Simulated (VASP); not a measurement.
Input:

```yaml
crystal:
  lattice:
    - [6.98423, 0.00000, 0.00000]
    - [0.00000, 6.98423, 0.00000]
    - [0.00000, 0.00000, 4.22837]
  atoms:
    - { symbol: Ba, position: [0.00000, 0.00000, 0.00000] }
    - { symbol: Ba, position: [0.50000, 0.50000, 0.00000] }
    - { symbol: S, position: [0.00000, 0.50000, 0.21023] }
    - { symbol: S, position: [0.50000, 0.00000, 0.78977] }
    - { symbol: S, position: [0.17866, 0.32134, 0.47417] }
    - { symbol: S, position: [0.67866, 0.17866, 0.52583] }
    - { symbol: S, position: [0.32134, 0.82134, 0.52583] }
    - { symbol: S, position: [0.82134, 0.67866, 0.47417] }
```

Method: PBE GGA, VASP's PBE PAW potentials (set 64) (plane waves; VASP 6.6.1). Run with 400 eV cut-off, 4×4×6 Γ-centred mesh, tetrahedra with Blöchl corrections, potentials Ba_sv S.

### Question
Estimate the energy per atom (σ→0).

### Answer

```
Quantity                        Value
---------------------  --------------
energy per atom (σ→0)  -4.634 eV/atom
```

Total energies compare only between runs with the same potentials, cut-off and functional.

The compound is BaS3 in the sg113 structure. It was relaxed first.
